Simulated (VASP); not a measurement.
Level of theory: PBEsol GGA, VASP's PBE PAW potentials (set 64) (plane waves; VASP).

A VASP calculation is set up with these files.

INCAR:
```
ALGO = Normal
EDIFF = 1E-7
ENCUT = 400
GGA = PS
ISIF = 2
ISMEAR = -5
LASPH = .TRUE.
LCHARG = .TRUE.
LEFG = .TRUE.
LMAXMIX = 4
LORBIT = 11
LREAL = .FALSE.
LWAVE = .FALSE.
NEDOS = 601
NELM = 100
PREC = Accurate
SYSTEM = PbI2
```

### POSCAR
```
PbI2
1
    4.5394869169     0.0000000000     0.0000000000
   -2.2697434585     3.9313112269     0.0000000000
    0.0000000000     0.0000000000    14.1722540903
Pb I
2 4
Direct
  0.6666670000   0.3333330000   0.5000750263
  0.3333330000   0.6666670000   0.0000750263
  0.6666670000   0.3333330000   0.8683758274
  0.3333330000   0.6666670000   0.3683758274
  0.0000000000   0.0000000000   0.1315491462
  0.0000000000   0.0000000000   0.6315491462
```

KPOINTS:
```
Automatic mesh
0
Gamma
6 6 2
0 0 0
```

POTCAR, in this order: Pb_d I (PBE.64 set). Program: vasp_std.

Unless said otherwise, spin-orbit coupling is left out, though it shifts the bands of the heavy elements here.

Problem. What does the run give for the energy per atom (σ→0), band gap (on the k-mesh)?

Solution. 
| Property | Result |
|---|---|
| energy per atom (σ→0) | -300.3 kJ/mol of atoms |
| band gap (on the k-mesh) | 2.16 eV |

**OSZICAR**
```
...
DAV:   7    -0.186807877833E+02    0.55297E-02   -0.35481E-01  1228   0.296E+00    0.952E-01
DAV:   8    -0.186735554427E+02    0.72323E-02   -0.60729E-02  1095   0.194E+00    0.457E-01
DAV:   9    -0.186742358385E+02   -0.68040E-03   -0.47703E-03  1242   0.408E-01    0.701E-02
DAV:  10    -0.186742789605E+02   -0.43122E-04   -0.36073E-04  1258   0.140E-01    0.327E-02
DAV:  11    -0.186742974642E+02   -0.18504E-04   -0.53066E-05  1335   0.419E-02    0.156E-02
DAV:  12    -0.186743000767E+02   -0.26126E-05   -0.84223E-06  1114   0.150E-02    0.344E-03
DAV:  13    -0.186743000005E+02    0.76266E-07   -0.86286E-07  1024   0.712E-03
   1 F= -.18674300E+02 E0= -.18674300E+02  d E =0.000000E+00
```

The structure comes from a computed database's PbI2 entry (P6_3mc); how it stands against other phases isn't given here. It was relaxed first, which changed the volume by -6 %.
